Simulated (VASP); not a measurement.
A convergence study with VASP on Ta (space group Im-3m): only the number of bands (NBANDS) is varied, all else stays as given below, so the limit is that of these other settings.

```xyz
1
Lattice="-1.6583 1.6583 1.6583 1.6583 -1.6583 1.6583 1.6583 1.6583 -1.6583" Properties=species:S:1:pos:R:3 pbc="T T T"
Ta     0.0000     0.0000     0.0000
```

Computed with PBE GGA, VASP's PBE PAW potentials (set 64) (plane waves; VASP 6.6.1). The last row used: 300 eV cut-off, 14×14×14 Γ-centred mesh, Gaussian smearing of 0.10 eV, potentials Ta_pv.

```tsv
setting	pressure (GPa)	irreducible k-points
NBANDS = 6	-0.06	104
NBANDS = 7	-0.05	104
NBANDS = 8	-0.06	104
NBANDS = 9	-0.05	104
NBANDS = 10	-0.06	104
NBANDS = 12	-0.06	104
NBANDS = 16	-0.06	104
NBANDS = 22	-0.06	104
NBANDS = 38	-0.06	104
```

VASP warned of too few bands at NBANDS = 6.

Left out are rungs that failed or repeat a setting and relaxations that didn't move; long series are thinned to 24 rows.

The structure is a typed Ta crystal (space group no. 229). The cell was not relaxed at this level.
